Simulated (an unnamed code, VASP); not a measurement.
**Cross-check of GaSb between VASP and the unnamed code**

Wanted: the spread between two codes on one cell, functional and k mesh. The cell is generated by rule, not measured, and may not be a known phase. The structure shown is the end of the unnamed-code relaxation below.

Program: the unnamed code. Level of theory: plane waves, with VASP 6.6.1 beside it; PBEsol. Results are calculated unless marked as measured.

## Step 1: Set-up

It takes space group I-4m2 (No. 119, tetragonal). The conventional cell has a = 4.214 Å, b = 4.214 Å, c = 6.231 Å, α = 90.00°, β = 90.00°, γ = 90.00°. Ga has 4 Sb at 2.62 Å nearest. Nearest to Sb lie 4 Ga at 2.62 Å. Farther neighbours are not listed.

## Step 2: unnamed code: relaxation, PBEsol

The unnamed code runs on its default PAW (the set named soft_2) files.

This run makes the geometry at which the two programs are then compared.

File input.yaml:

```yaml
crystal:
  lattice:
    - [4.214, 0.0, 0.0]
    - [0.0, 4.214, 0.0]
    - [0.0, 0.0, 6.4023528337]
  atoms:
    - { symbol: Ga, position: [0.0, 0.0, 0.0] }
    - { symbol: Sb, position: [0.5, 0.0, 0.25] }
    - { symbol: Ga, position: [0.5, 0.5, 0.5] }
    - { symbol: Sb, position: [0.0, 0.5, 0.75] }
kpoints:
  mp_grid: { grid: [6, 6, 4] }
scf:
  occupations: { method: fixed }
  max_iter: 120
hamiltonian:
  xc: pbesol
output: {}
relax:
  f_tol: 0.01
  max_steps: 40
  cell: { fix: [a, b, angles] }
```

Started as:

```console
> dft run input.yaml --threads 4 --pin off --max-ram 10240MiB --backend cpu --events-out ev --progress --plain --runs-dir out
```

Numbers of over 12 decimals in the logs are rounded to 6 here.

The program printed:

```text
Engine: dft, aarch64-unknown-linux-gnu
Pseudopotentials: kind: paw
Pseudopotential: Ga, paw, valence charge 13, recommended cutoff 420 eV (normal), Ga.paw
Pseudopotential: Sb, paw, valence charge 15, recommended cutoff 420 eV (normal), Sb.paw
Functional definition: PBEsol
  exchange = pbesol_x
  correlation = pbesol_c
Crystal: 4 atoms, lattice volume = 113.692 Å³
Basis set: ecut = 420 eV, 2193 PW (Γ), exchange–correlation on 60×60×90 points (8 copies of the dense FFT grid, shifted against one another)
Bands: 34, of which v1, the nominal top of the filled ones, is band 28 counted from 1 (27 counted from 0)
Symmetry: 16 space group operations
Space group: I-4m2 (ITA 119), of the structure as read, at distance tolerance 4.8e-5 Å
k-points: 30 of 144 (time reversal used)
Non-local potential: Ga, projectors of the file, l = 0: 2, l = 1: 2, l = 2: 3, l = 3: 1
Non-local potential: Sb, projectors of the file, l = 0: 2, l = 1: 2, l = 2: 2, l = 3: 2
PAW form: soft (Blöchl's): semilocal exchange-correlation on the pseudo side does not see the compensation charge
PAW frozen core: Ga, regenerated for the run's functional, and the local potential with it (the file was generated under x = pbe(κ = 0.804, μ = 0.219515), c = pbe(β = 0.066725))
PAW frozen core: Sb, regenerated for the run's functional, and the local potential with it (the file was generated under x = pbe(κ = 0.804, μ = 0.219515), c = pbe(β = 0.066725))
PAW one-centre angular grid: Ga, 590 points (default); XC on 64 Gauss nodes
PAW one-centre angular grid: Sb, 590 points (default); XC on 64 Gauss nodes
Initial density: superposition of atomic densities (neutral atoms: chi_scale 0, normalization atom), corrected by the library's trained network
Initial wavefunctions: pseudopotential atomic-orbital guess
Functional: x = pbesol(κ = 0.804, μ = 0.123457), c = pbesol(β = 0.046)
SCF iter   1: F=—  HF=-20302.984395 eV  |F-HF|=—  |Δ(HF+E_count)|=         —  Δρ=2.34e-3  dr2=7.40e-3  ethr=1.77e-3  ⟨swp⟩=5.0  Hψ=3494  notcnv=0  defer=111
preconditioner: auto → Resta (q_TF=auto, 2.425 Å⁻¹)  ε∞=3.3  [insulator: Δε(μ)=0.000 eV  Ē_g=13.795 eV  n_scr=28 (ndim 8)  ℏωp=20.9 eV  f_vac=0.086  ε∞_Penn≈3.3]
SCF iter   2: F=—  HF=-20302.978652 eV  |F-HF|=—  |Δ(HF+E_count)|=   5.74e-3  Δρ=1.51e-3  dr2=2.99e-3  ethr=1.32e-5  ⟨swp⟩=2.2  Hψ=1861  notcnv=0  defer=120
SCF iter   3: F=—  HF=-20302.978619 eV  |F-HF|=—  |Δ(HF+E_count)|=   3.34e-5  Δρ=6.29e-4  dr2=3.91e-4  ethr=5.35e-6  ⟨swp⟩=2.7  Hψ=1903  notcnv=0  defer=120
SCF iter   4: F=—  HF=-20302.978441 eV  |F-HF|=—  |Δ(HF+E_count)|=   1.77e-4  Δρ=2.22e-4  dr2=6.59e-5  ethr=6.98e-7  ⟨swp⟩=2.0  Hψ=1851  notcnv=0  defer=120
SCF iter   5: F=—  HF=-20302.978484 eV  |F-HF|=—  |Δ(HF+E_count)|=   4.28e-5  Δρ=1.65e-4  dr2=1.97e-5  ethr=1.18e-7  ⟨swp⟩=2.0  Hψ=1809  notcnv=0  defer=98
SCF iter   6: F=—  HF=-20302.978470 eV  |F-HF|=—  |Δ(HF+E_count)|=   1.40e-5  Δρ=5.81e-5  dr2=2.30e-6  ethr=3.52e-8  ⟨swp⟩=2.0  Hψ=1809  notcnv=0  defer=102
SCF iter   7: F=-20302.978471 eV  HF=-20302.978471 eV  |F-HF|=8.44e-8  |Δ(HF+E_count)|=   1.05e-6  Δρ=7.55e-6  dr2=5.55e-8  ethr=1.79e-10  ⟨swp⟩=3.5  Hψ=4373  notcnv=0
SCF 1 converged in 7 iterations: F = -20302.978471 eV  dr2 = 5.55e-8
  greatest PAW one-centre occupation: 0.996 electrons in one spin orbital (limit 2), on the Sb atom at site 3 (counted from 0), in its partial waves of l = 2
relax step   1: F+E_penalty+E_count = -20302.97847137 eV  Δ(F+E_penalty+E_count) = +0.000e0 eV  max|allowed force component| = 1.128e-17 eV/Å  Δτ_max = 0.0000 Å  P = +0.232 GPa  Ω = 113.692 Å³  fix = [a, b, alpha, beta, gamma]  reactions: a +1.516, b +1.516 GPa  (7 SCF iters, dr2 threshold 1.00e-7 eV, accepted)
[...]
relax step   2: F+E_penalty+E_count = -20302.99964563 eV  Δ(F+E_penalty+E_count) = -2.117e-2 eV  max|allowed force component| = 6.245e-17 eV/Å  Δτ_max = 0.0000 Å  P = +2.104 GPa  Ω = 109.840 Å³  energy of the carried Pulay correction = +8.082e-4 eV  fix = [a, b, alpha, beta, gamma]  reactions: a +2.800, b +2.800 GPa  (6 SCF iters, dr2 threshold 4.00e-7 eV, accepted)
[...]
relax step   3: F+E_penalty+E_count = -20303.00122260 eV  Δ(F+E_penalty+E_count) = -1.577e-3 eV  max|allowed force component| = 6.158e-17 eV/Å  Δτ_max = 0.0000 Å  P = +1.599 GPa  Ω = 110.740 Å³  energy of the carried Pulay correction = +6.167e-4 eV  fix = [a, b, alpha, beta, gamma]  reactions: a +2.439, b +2.439 GPa  (4 SCF iters, dr2 threshold 4.00e-7 eV, accepted)
[...]
relax step   4: F+E_penalty+E_count = -20303.00126486 eV  Δ(F+E_penalty+E_count) = -4.226e-5 eV  max|allowed force component| = 5.031e-17 eV/Å  Δτ_max = 0.0000 Å  P = +1.649 GPa  Ω = 110.649 Å³  energy of the carried Pulay correction = +6.360e-4 eV  fix = [a, b, alpha, beta, gamma]  reactions: a +2.475, b +2.475 GPa  (3 SCF iters, dr2 threshold 1.61e-8 eV, accepted)
[...]
relax step   5: F+E_penalty+E_count = -20303.00058201 eV  Δ(F+E_penalty+E_count) = +6.828e-4 eV  max|allowed force component| = 4.684e-17 eV/Å  Δτ_max = 0.0000 Å  P = +1.652 GPa  Ω = 110.649 Å³  fix = [a, b, alpha, beta, gamma]  reactions: a +2.477, b +2.477 GPa  stress off target by 1.46e-3 GPa on what of the cell is left free  SCF on the basis re-selected at this cell (its energy is not comparable with the rows above)  (6 SCF iters)
basis re-selected at this cell: Δ(F+E_penalty+E_count) = +6.828e-4 eV, ΔP = +0.002 GPa vs the last step (what re-selecting the basis moved, of the pressure what is left beyond the Pulay correction that the steps carried, after the strain that the cell walked since its last selection, with what the two solves' SCF thresholds leave and, on support functions, any second-order correction that the steps lacked; it is no m [...]
SCF converged after 6 iterations
Free energy (F): -20303.000582 eV
Harris-Foulkes:  -20303.000582 eV  (|F-HF|=7.28e-12)
Internal energy: -20303.000582 eV  (E = F + TS)
E sigma→0 (E₀):  -20303.000582 eV
Fermi energy:    8.113423 eV
--- Per-component energies (eV) ---
  E_band       = -507.870509
  E_kinetic    = 648.935840
  E_local      = -7738.768076  (includes V_loc(G=0)·N_el)
  E_nonlocal   = 1580.712506
  E_hartree    = 3562.204749
  E_xc         = -412.485323
  E_vxc        = -310.149932  (∫ρ·V_xc dr)
  E_paw        = -12899.462485  (= ΣΔE_a)
  E_vpaw       = -1813.009881  (= ΣTr[D̂ρ^β])
  E_aug_tail   = -0.000237  (compensation charges beyond the density's cutoff)
  E_ewald      = -5046.527225
  E_core_change = 2.389670  (= ΣΔE_core)
  E_smearing   = -0.000000  (= −TS)
  E_closure    = -0.000000  (closes the sum)
  Σ components = -20303.000582   (vs F -20303.000582, Δ=0.00e0)
--- Forces (eV/Å), atoms counted from 1 ---
  atom   1  Ga     0.00000000     0.00000000    -0.00000000
  atom   2  Sb    -0.00000000    -0.00000000     0.00000000
  atom   3  Ga     0.00000000     0.00000000    -0.00000000
  atom   4  Sb    -0.00000000    -0.00000000    -0.00000000
  max |Σ_I F_I| component: 2.08e-17 eV/Å
--- Stress (GPa, compression-positive) ---
        2.476819      -0.000000       0.000000
       -0.000000       2.476819      -0.000000
        0.000000      -0.000000       0.001460
  P = ⅓ Tr σ = 1.6517 GPa (16.517 kbar)
--- Relaxed structure (4 steps of the walk, 4 accepted, 1 SCFs on fresh bases) ---
  F+E_penalty+E_count = -20303.00058201 eV   max|allowed force component| = 4.684e-17 eV/Å   (the final SCF, on the basis selected at the relaxed cell)
  cell:  # Å, volume = 110.6492 Å³
    - [4.214, 0.0, 0]
    - [0.0, 4.214, 0]
    - [0, 0, 6.231019]
  atoms:
    - { symbol: Ga, position: [0, 0, 0] }
    - { symbol: Sb, position: [0.5, 0, 0.250000] }
    - { symbol: Ga, position: [0.5, 0.5, 0.500000] }
    - { symbol: Sb, position: [0, 0.5, 0.750000] }
```

Run time: 8.1 s. Hardware: 4 threads of Arm Neoverse V2, shared host; peak memory 0.5 GiB.

## Step 3: VASP: single point, PBEsol

The same cell, functional and mesh now go to VASP, with its own data sets.

Lines of VASP's logs that name or quote its potential files are left out.

File INCAR:

```
SYSTEM = GaSb
PREC = Accurate
ENCUT = 500
EDIFF = 1E-06
NELM = 120
ISMEAR = 0
SIGMA = 0.01
LREAL = .FALSE.
ALGO = Normal
GGA = PS
NBANDS = 24
LORBIT = 11
LWAVE = .FALSE.
LCHARG = .FALSE.
ISIF = 2
LASPH = .TRUE.
GGA_COMPAT = .FALSE.
EFERMI = MIDGAP
```

File POSCAR:

```
GaSb
1.0
    4.2140000000      0.0000000000      0.0000000000
    0.0000000000      4.2140000000      0.0000000000
    0.0000000000      0.0000000000      6.2310187789
Ga Sb
2 2
Direct
    0.0000000000      0.0000000000      0.0000000000
    0.5000000000      0.5000000000      0.5000000000
    0.5000000000      0.0000000000      0.2500000000
    0.0000000000      0.5000000000      0.7500000000
```

File KPOINTS:

```
Automatic mesh
0
Gamma
6 6 4
0 0 0
```

Potentials, in the order of the species: Ga_d and Sb (PBE family, release 64).

Started as:

```console
> mpirun -np 1 vasp_std
```

The program printed:

```text
[banner, memory and clock lines left out]
running    1 mpi-ranks, on    1 nodes
 distrk:  each k-point on    1 cores,    1 groups
 distr:  one band on    1 cores,    1 groups

 POSCAR found type information on POSCAR GaSb
 POSCAR found :  2 types and       4 ions
|                                                                             |
|               ----> ADVICE to this user running VASP <----                  |
|                                                                             |
|     You enforced a specific xc type in the INCAR file but a different       |
|     [... a line on the potential file left out ...]
|     I HOPE YOU KNOW WHAT YOU ARE DOING!                                     |
|                                                                             |

 LDA part: xc-table for (Slater+PW92), standard interpolation
 POSCAR, INCAR and KPOINTS ok, starting setup
 FFT: planning ... GRIDC
 FFT: planning ... GRID_SOFT
 FFT: planning ... GRID
 WAVECAR not read
 entering main loop
       N       E                     dE             d eps       ncg     rms          rms(c)
DAV:   1     0.219003331267E+03    0.21900E+03   -0.16430E+04  1456   0.185E+03
DAV:   2     0.588616606419E+01   -0.21312E+03   -0.20846E+03  1616   0.422E+02
DAV:   3    -0.158961546315E+02   -0.21782E+02   -0.21523E+02  1752   0.112E+02
DAV:   4    -0.164407596183E+02   -0.54460E+00   -0.54434E+00  1608   0.199E+01
DAV:   5    -0.164560791284E+02   -0.15320E-01   -0.15317E-01  1960   0.310E+00    0.469E+00
DAV:   6    -0.162954550328E+02    0.16062E+00   -0.21723E-01  2000   0.684E+00    0.272E+00
DAV:   7    -0.162382274952E+02    0.57228E-01   -0.12708E-01  1704   0.273E+00    0.463E-01
DAV:   8    -0.162388550966E+02   -0.62760E-03   -0.18890E-02  1712   0.170E+00    0.122E-01
DAV:   9    -0.162392601705E+02   -0.40507E-03   -0.14215E-03  1664   0.389E-01    0.353E-02
DAV:  10    -0.162392994099E+02   -0.39239E-04   -0.21149E-04  1768   0.193E-01    0.127E-02
DAV:  11    -0.162393147213E+02   -0.15311E-04   -0.35779E-05  2000   0.420E-02    0.453E-03
DAV:  12    -0.162393171188E+02   -0.23975E-05   -0.38416E-06  1456   0.119E-02    0.211E-03
DAV:  13    -0.162393171368E+02   -0.18035E-07   -0.19747E-07  1056   0.428E-03
   1 F= -.16239317E+02 E0= -.16239317E+02  d E =-.133071E-20
```

Hardware: 1 MPI rank of Intel Xeon Platinum 8559C (Emerald Rapids), shared host.

OUTCAR, selected parts (step 3):

```text
ion  position               nearest neighbor table
   1  0.000  0.000  0.000-   3 2.62   4 2.62   4 2.62   3 2.62
   2  0.500  0.500  0.500-   3 2.62   4 2.62   3 2.62   4 2.62
   3  0.500  0.000  0.250-   1 2.62   2 2.62   2 2.62   1 2.62
   4  0.000  0.500  0.750-   1 2.62   2 2.62   1 2.62   2 2.62

  LATTYP: Found a simple tetragonal cell.
 ALAT       =     4.2140000000
 C/A-ratio  =     1.4786470762

 Subroutine GETGRP returns: Found  8 space group operations
 (whereof  8 operations were pure point group operations)

The static configuration has the point symmetry D_2d.

 Found     30 irreducible k-points:

   k-points           NKPTS =     30   k-points in BZ     NKDIM =     30   number of bands    NBANDS=     24

   dimension x,y,z NGX =    32 NGY =   32 NGZ =   48
   dimension x,y,z NGXF=    64 NGYF=   64 NGZF=   96

   ENCUT  =  500.0 eV  36.75 Ry    6.06 a.u.   7.68  7.68 11.36*2*pi/ulx,y,z

   NELECT =      36.0000    total number of electrons

 k-points in reciprocal lattice and weights: Automatic mesh
   0.00000000  0.00000000  0.00000000       0.007
   0.16666667  0.00000000  0.00000000       0.028
   0.33333333  0.00000000  0.00000000       0.028
   0.50000000  0.00000000  0.00000000       0.014
   0.16666667  0.16666667  0.00000000       0.028
   0.33333333  0.16666667  0.00000000       0.056
   0.50000000  0.16666667  0.00000000       0.028
   0.33333333  0.33333333  0.00000000       0.028
   0.50000000  0.33333333  0.00000000       0.028
[...]
0.50000000  0.33333333  0.50000000       0.028
   0.50000000  0.50000000  0.50000000       0.007

 average (electrostatic) potential at core
       1 -65.2545       2 -65.2545       3 -87.1626       4 -87.1626

 E-fermi :   5.2462

 k-point     1 :       0.0000    0.0000    0.0000
  band No.  band energies     occupation
    ...
     14       2.5708      2.00000
     15       2.5708      2.00000
     16       4.8968      2.00000
     17       5.1838      2.00000
     18       5.1838      2.00000
     19       5.3087      0.00000
     20       6.1226      0.00000
     21       6.3772      0.00000
     22       7.8023      0.00000
     23       7.8023      0.00000
    ...

 k-point     2 :       0.1667    0.0000    0.0000
  band No.  band energies     occupation
    ...
     14       1.7148      2.00000
     15       2.7559      2.00000
     16       3.0264      2.00000
     17       4.1715      2.00000
     18       5.0771      2.00000
     19       6.4138      0.00000
     20       6.5284      0.00000
     21       7.8780      0.00000
     22       7.9234      0.00000
     23       8.0086      0.00000
    ...

 k-point     3 :       0.3333    0.0000    0.0000
  band No.  band energies     occupation
    ...
     14       0.9696      2.00000
     15       1.0965      2.00000
     16       2.7662      2.00000
     17       3.2737      2.00000
     18       4.6790      2.00000
     19       6.8709      0.00000
     20       7.0907      0.00000
     21       8.5843      0.00000
     22       8.6425      0.00000
     23       9.9894      0.00000
    ...

  Total        1.7765664      1.7765664      0.0657077      0.0000000      0.0000000     -0.0000000
  in kB       25.7243196     25.7243196      0.9514347      0.0000000      0.0000000     -0.0000000
  external PRESSURE =      17.4666913 kB  Pullay stress =       0.0000000 kB

  energy-cutoff  :      500.00
  volume of cell :      110.65
      direct lattice vectors                 reciprocal lattice vectors
     4.214000000  0.000000000  0.000000000     0.237304224  0.000000000  0.000000000
     0.000000000  4.214000000  0.000000000     0.000000000  0.237304224  0.000000000
     0.000000000  0.000000000  6.231018779     0.000000000  0.000000000  0.160487399

 POSITION                                       TOTAL-FORCE (eV/Angst)
 -----------------------------------------------------------------------------------
      0.00000      0.00000      0.00000         0.000000      0.000000      0.000000
      2.10700      2.10700      3.11551        -0.000000     -0.000000      0.000000
      2.10700      0.00000      1.55775        -0.000000      0.000000      0.000000
      0.00000      2.10700      4.67326        -0.000000      0.000000      0.000000
 -----------------------------------------------------------------------------------
    total drift:                                0.000000      0.000000     -0.000000

  FREE ENERGIE OF THE ION-ELECTRON SYSTEM (eV)
  ---------------------------------------------------
  free  energy   TOTEN  =       -16.2393171368 eV

  energy  without entropy=      -16.2393171368  energy(sigma->0) =      -16.23931714

 total charge
# of ion       s       p       d       tot
------------------------------------------
    1        0.907   0.798   9.967  11.671
    2        0.907   0.798   9.967  11.671
    3        1.126   1.360   0.030   2.516
    4        1.126   1.360   0.030   2.516
--------------------------------------------------
tot          4.065   4.316  19.993  28.374

[... 3 further parts left out ...]
```

The run ends at a pressure of 1.75 GPa.

## Step 4: Differences

Known differences besides the potentials themselves: fixed occupations in the unnamed code, narrow Gaussian smearing in VASP; the data sets hold 56 valence electrons in the unnamed code (on its default PAW (the set named soft_2) files) and 36 in VASP; the cutoff is 420 eV in the unnamed code and 500 eV in VASP; the unnamed code makes its cores anew for this functional, VASP keeps those of its PBE data sets; the unnamed code's pressure holds a Pulay correction, VASP's none. Total energies have different zeros and are not compared.

The two programs side by side:

| quantity | unnamed code | VASP | difference |
| --- | --- | --- | --- |
| pressure (GPa) | 1.65 | 1.75 | -0.09 |
| gap on the k mesh (eV) | 0.111 | 0.125 | -0.014 |

A gap on the mesh is an upper bound, since the band edges may lie between its points.

## Step 5: Summary of results

* difference in gap on the k mesh (single point, PBEsol): -0.014 eV

The difference in gap on the k mesh is -0.014 eV (single point, PBEsol), within the 0.08 eV picked in this series as the mark of a large difference. The data sets hold unlike numbers of valence electrons (56 in the unnamed code and 36 in VASP), so part of the differences may come from the potentials. Such differences can come from data sets, numerical settings and the points named under the comparisons, not from the functional's error against experiment.

[Lines on the potential files, build, host, timing and source positions are cut from VASP's logs without a mark.]

[Logs are printed without paths, hosts, clocks, repeated set-up lines and the standing remarks that a program may print on its own settings, such as how far it seeks lower states.]

[Hosts, paths, dates, database ids (printed as entryN), source tags and the programs' standing remarks are cut or masked in the printed files.]

[VASP runs that did not converge can be left out without a line of their own.]
